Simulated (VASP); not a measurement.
# LiGeN (P1) in VASP: relaxation of cell and atoms with PBE

Aim: the relaxation of cell and atoms of LiGeN with PBE.

Everything below comes from runs of VASP 6.6.1. Logs are shortened: lines on timing, memory, paths and dates and some standing lists are left out, and cuts for length are marked.

### Step 1. Starting point

The typed cell holds 12 atoms: a = 6.042 Å, b = 6.197 Å, c = 4.720 Å, α = 90.79°, β = 88.70°, γ = 59.94°.

The cell was built by a generator and needn't be a form met in nature.

### Step 2. Relaxation of cell and atoms, PBE

File INCAR:

```
ALGO = Fast
EDIFF = 1E-5
EDIFFG = -0.03
ENCUT = 520
GGA = PE
IBRION = 2
ISIF = 3
ISMEAR = 0
ISYM = 0
KPAR = 2
LASPH = True
LCHARG = False
LREAL = Auto
LWAVE = False
NELM = 80
NSW = 110
PREC = Normal
SIGMA = 0.05
```

File KPOINTS:

```
k-points
0
Gamma
  4 4 4
```

File POSCAR:

```
LiGeN
1.0
    5.2558141300     -2.9786739300      0.0767503700
    5.3458682200      3.1346186900     -0.0331735800
    0.0049792000     -0.0865221900      4.7187192900
Li Ge N
4 4 4
Direct
    0.4237140000      0.4089726900      0.9973505200
    0.4126046400      0.9347601800      0.0051743100
    0.9270192300      0.4364056700      0.0065906100
    0.9119941800      0.9305355700      0.0053374900
    0.0808837100      0.1038321900      0.5320733600
    0.0888654500      0.5813850700      0.5332300200
    0.5903777500      0.0770838400      0.5318543900
    0.5912894000      0.5773059200      0.5200901200
    0.2661904700      0.2526150600      0.7301440600
    0.2545274100      0.7599835700      0.7461654200
    0.7399186800      0.2566343700      0.7477164200
    0.7430959200      0.7683437000      0.7463908700
```

Potentials or basis: VASP PAW PBE potentials, release 64 (Li_sv, Ge_d, N).

On the command line:

```bash
$ cat potpaw_PBE.64/Li_sv/POTCAR potpaw_PBE.64/Ge_d/POTCAR potpaw_PBE.64/N/POTCAR > POTCAR
$ mpirun -np 2 vasp_std > vasp.out
```

OUTCAR:

```text
EDIFF = 1E-5
   EDIFFG = -0.03
   ENCUT = 520
   GGA = PE
   IBRION = 2
   ISIF = 3
   ISMEAR = 0
   ISYM = 0
   LASPH = True
   LREAL = Auto
   NELM = 80
   NSW = 110
   PREC = Normal

 ion  position               nearest neighbor table
   1  0.424  0.409  0.997-  11 2.00   9 2.09
   2  0.413  0.935  0.005-  12 2.08  10 2.15   9 2.17
   3  0.927  0.436  0.007-   9 2.17   6 2.76
   4  0.912  0.931  0.005-  10 2.13  12 2.14  11 2.16
   5  0.081  0.104  0.532-   9 2.01  11 2.02  10 2.13
   6  0.089  0.581  0.533-   9 2.02  12 2.04  10 2.09   3 2.76
   7  0.590  0.077  0.532-   9 1.91  12 1.97  11 2.03
   8  0.591  0.577  0.520-  10 2.03  11 2.06  12 2.12
   9  0.266  0.253  0.730-   7 1.91   5 2.01   6 2.02   1 2.09   3 2.17   2 2.17
  10  0.255  0.760  0.746-   8 2.03   6 2.09   5 2.13   4 2.13   2 2.15
  11  0.740  0.257  0.748-   1 2.00   5 2.02   7 2.03   8 2.06   4 2.16
  12  0.743  0.768  0.746-   7 1.97   6 2.04   2 2.08   8 2.12   4 2.14

IMPORTANT INFORMATION: All symmetrisations will be switched off!
NOSYMM: (Re-)initialisation of all symmetry stuff for point group C_1.

----------------------------------------------------------------------------------------

                                     Primitive cell

  volume of cell :     152.8285

  direct lattice vectors                    reciprocal lattice vectors
     5.255814130 -2.978673930  0.076750370     0.096765446 -0.165059666 -0.003128632
     5.345868220  3.134618690 -0.033173580     0.091925838  0.162275582  0.002878476
     0.004979200 -0.086522190  4.718719290    -0.000927640  0.003825541  0.211993033

  length of vectors
     6.041686120  6.197196289  4.719515083     0.191358389  0.186526164  0.212029576

  position of ions in fractional coordinates (direct lattice)
     0.423714000  0.408972690  0.997350520
     0.412604640  0.934760180  0.005174310
     0.927019230  0.436405670  0.006590610
     0.911994180  0.930535570  0.005337490
     0.080883710  0.103832190  0.532073360
     0.088865450  0.581385070  0.533230020
     0.590377750  0.077083840  0.531854390
     0.591289400  0.577305920  0.520090120
     0.266190470  0.252615060  0.730144060
     0.254527410  0.759983570  0.746165420
     0.739918680  0.256634370  0.747716420
     0.743095920  0.768343700  0.746390870

  ion indices of the primitive-cell ions
   primitive index   ion index
                 1           1
                 2           2
                 3           3
                 4           4
                 5           5
                 6           6
                 7           7
                 8           8
                 9           9
                10          10
                11          11
                12          12

----------------------------------------------------------------------------------------

 KPOINTS: k-points

Automatic generation of k-mesh.
 Grid dimensions read from file:
 generate k-points for:    4    4    4

 Generating k-lattice:

  Cartesian coordinates                     Fractional coordinates (reciprocal lattice)
     0.024191362 -0.041264916 -0.000782158     0.250000000 -0.000000000  0.000000000
     0.022981460  0.040568895  0.000719619     0.000000000  0.250000000  0.000000000
    -0.000231910  0.000956385  0.052998258     0.000000000  0.000000000  0.250000000

  Length of vectors
     0.047839597  0.046631541  0.053007394

  Shift w.r.t. Gamma in fractional coordinates (k-lattice)
     0.000000000  0.000000000  0.000000000

 Subroutine IBZKPT returns following result:
 ===========================================

 Found     36 irreducible k-points:

 Following reciprocal coordinates:
            Coordinates               Weight
  0.000000  0.000000  0.000000      1.000000
  0.250000  0.000000 -0.000000      2.000000
  0.500000  0.000000 -0.000000      1.000000
  0.000000  0.250000  0.000000      2.000000
  0.250000  0.250000  0.000000      2.000000
  0.500000  0.250000  0.000000      2.000000
[... 16 lines left out ...]
 -0.000000 -0.250000  0.250000      2.000000
  0.250000 -0.250000  0.250000      2.000000
 [... further k-points ...]
   k-points           NKPTS =     36   k-points in BZ     NKDIM =     36   number of bands    NBANDS=     52
   number of dos      NEDOS =    301   number of ions     NIONS =     12
   total plane-waves  NPLWV =  36288
   dimension x,y,z NGX =    36 NGY =   36 NGZ =   28
   dimension x,y,z NGXF=    72 NGYF=   72 NGZF=   56
   ions per type =               4   4   4
   NGX,Y,Z   is equivalent  to a cutoff of   9.91,  9.66,  9.86 a.u.
   NGXF,Y,Z  is equivalent  to a cutoff of  19.81, 19.31, 19.73 a.u.
 SYSTEM =  unknown system
   PREC   = normal    normal or accurate (medium, high low for compatibility)
   ISTART =      0    job   : 0-new  1-cont  2-samecut
   ICHARG =      2    charge: 1-file 2-atom 10-const
   ISPIN  =      1    spin polarized calculation?
   LNONCOLLINEAR =      F non collinear calculations
   LSORBIT =      F    spin-orbit coupling
   LASPH  =      T    aspherical Exc in radial PAW
   ENCUT  =  520.0 eV  38.22 Ry    6.18 a.u.  11.23 11.52  8.78*2*pi/ulx,y,z
   NELM   =     80;   NELMIN=  2; NELMDL= -5     # of ELM steps
   EDIFF  = 0.1E-04   stopping-criterion for ELM
   LREAL  =      T    real-space projection
   EDIFFG = -.3E-01   stopping-criterion for IOM
   NSW    =    110    number of steps for IOM
   IBRION =      2    ionic relax: 0-MD 1-quasi-New 2-CG
   NFREE  =      1    steps in history (QN), initial steepest desc. (CG)
   ISIF   =      3    stress and relaxation
   ISYM   =      0    0-nonsym 1-usesym 2-fastsym
   POTIM  = 0.5000    time-step for ionic-motion
   TEBEG  =    0.0;   TEEND  =   0.0 temperature during run
   PSTRESS=    0.0 pullay stress
   NELECT =      88.0000    total number of electrons
   NUPDOWN=      -1.0000    fix difference up-down
   EMIN   =  10.00;   EMAX   =-10.00  energy-range for DOS
   EFERMI =   0.00;   METHOD = LEGACY
   ISMEAR =     0;   SIGMA  =   0.05  broadening in eV -4-tet -1-fermi 0-gaus
   EFERMI_NEDOS =   21; number of points for ismear=-14 and -15
   IALGO  =     68    algorithm
   IMIX   =      4    mixing-type and parameters
     AMIX     =   0.40;   BMIX     =  1.00
     AMIX_MAG =   1.60;   BMIX_MAG =  1.00
  volume/ion in A,a.u.               =      12.74        85.94
  Fermi-wavevector in a.u.,A,eV,Ry     =   1.361970  2.573751 25.238304  1.854963
  Thomas-Fermi vector in A             =   2.488500
   LORBIT       =      0    0 simple, 1 ext, 2 COOP (PROOUT), +10 PAW based schemes
   GGA     = PE    functional components
   LHFCALC =     F    Hartree Fock is set to
   AEXX    =    0.0000 exact exchange contribution
   IVDW    =     0    specifies the selected vdW correction
   LEPSILON=     F    determine dielectric tensor
   LRPA    =     F    only Hartree local field effects (RPA)
 conjugate gradient relaxation of ions
 non-spin polarized calculation
 RMM-DIIS sequential band-by-band and
 Gauss-broadening in eV      SIGMA  =   0.05
  energy-cutoff  :      520.00
  volume of cell :      152.83
 maximum number of plane-waves:      4131
   NGX = 23   NGY = 23   NGZ = 17

--------------------------------------- Ionic step        1  -------------------------------------------

 number of electron      87.9999938 magnetization

 Free energy of the ion-electron system (eV)
  ---------------------------------------------------
  ext. energy  EPLUGINS =         0.00000000
  ---------------------------------------------------
  free energy    TOTEN  =       -62.35165858 eV

  energy without entropy =      -62.35165858  energy(sigma->0) =      -62.35165858

------------------------ aborting loop because EDIFF is reached ----------------------------------------

  FORCE on cell =-STRESS in cart. coord.  units (eV):
  Direction    XX          YY          ZZ          XY          YZ          ZX
  --------------------------------------------------------------------------------------
  -------------------------------------------------------------------------------------
  Total       -3.0043342     -2.9447340      0.2318807     -2.1347652      0.5334873     -0.9233390
  in kB      -31.4959385    -30.8711199      2.4309212    -22.3798113      5.5928147     -9.6798245
  external PRESSURE =     -19.9787124 kB  Pullay stress =       0.0000000 kB
[... 119 lines left out ...]
  FREE ENERGIE OF THE ION-ELECTRON SYSTEM (eV)
  ---------------------------------------------------
  free  energy   TOTEN  =       -62.6879170487 eV

  energy  without entropy=      -62.6879170487  energy(sigma->0) =      -62.68791705

[... ionic steps 4 to 12 ...]

--------------------------------------- Ionic step       13  -------------------------------------------

 number of electron      88.0000091 magnetization

------------------------ aborting loop because EDIFF is reached ----------------------------------------

  FORCE on cell =-STRESS in cart. coord.  units (eV):
  Direction    XX          YY          ZZ          XY          YZ          ZX
  --------------------------------------------------------------------------------------
  -------------------------------------------------------------------------------------
  Total       -0.0112578     -0.0210460     -0.0876942     -0.0233151      0.0028441      0.0263206
  in kB       -0.1213460     -0.2268508     -0.9452410     -0.2513095      0.0306556      0.2837054
  external PRESSURE =      -0.4311459 kB  Pullay stress =       0.0000000 kB
[... 77 lines left out ...]
  energy  without entropy=      -62.7572974829  energy(sigma->0) =      -62.75729748

--------------------------------------- Ionic step       15  -------------------------------------------

 number of electron      88.0000098 magnetization

 Free energy of the ion-electron system (eV)
  ---------------------------------------------------
  ext. energy  EPLUGINS =         0.00000000
  ---------------------------------------------------
  free energy    TOTEN  =       -62.75789410 eV

  energy without entropy =      -62.75789410  energy(sigma->0) =      -62.75789410

 E-fermi :   4.7474     XC(G=0): -10.3821

 val. band max:        4.5144333123   @ k =   0.5000   0.2500   0.5000
 cond. band min:       5.7373076109   @ k =   0.0000   0.0000   0.0000
 fundamental gap:      1.2228742986
 Fermi energy:         4.7474019493

 k-point     1 :       0.0000    0.0000    0.0000
  band No.  band energies     occupation
      1     -40.5458      2.00000
      2     -40.5310      2.00000
      3     -40.5301      2.00000
      4     -40.5253      2.00000
      5     -19.4937      2.00000
      6     -19.4927      2.00000
[... 1309 lines left out ...]
     51      10.1418      0.00000
     52      10.1969      0.00000

 [... further k-points ...]

------------------------ aborting loop because EDIFF is reached ----------------------------------------

  FORCE on cell =-STRESS in cart. coord.  units (eV):
  Direction    XX          YY          ZZ          XY          YZ          ZX
  --------------------------------------------------------------------------------------
  -------------------------------------------------------------------------------------
  Total        0.0524469      0.0330210      0.1573690      0.0896444      0.0014000      0.0202893
  in kB        0.5661696      0.3564648      1.6988139      0.9677206      0.0151127      0.2190254
  external PRESSURE =       0.8738161 kB  Pullay stress =       0.0000000 kB
[... 27 lines left out ...]
  FREE ENERGIE OF THE ION-ELECTRON SYSTEM (eV)
  ---------------------------------------------------
  free  energy   TOTEN  =       -62.7578941033 eV

  energy  without entropy=      -62.7578941033  energy(sigma->0) =      -62.75789410

 reached required accuracy - stopping structural energy minimisation
```

It took 18 min on 2 MPI ranks of Intel Xeon Platinum 8559C (Emerald Rapids), shared host; peak memory 0.31 GiB.

These settings aren't checked as converged: the numbers below hold their error.

Results:

| Quantity | Value |
| --- | --- |
| Free energy | -62.7579 eV |
| Relaxed volume | 12.37 Å³/atom |
| Relaxed cell | a = 6.024 Å, b = 6.022 Å, c = 4.724 Å, α = 90.46°, β = 89.91°, γ = 60.01° |
| Space group after relaxing (to 0.05 Å) | Cm (No. 8) |
| Energy gained by relaxing | 33.9 meV/atom |
| Ionic steps | 15 |
| Largest force after relaxing | 0.029 eV/Å |
| Band gap on the k mesh | 1.22 eV |

Caveat: the cutoff is under 1.25 times the usual one of these potentials, so pressure, stress and relaxed cells hold a basis-set (Pulay) error.
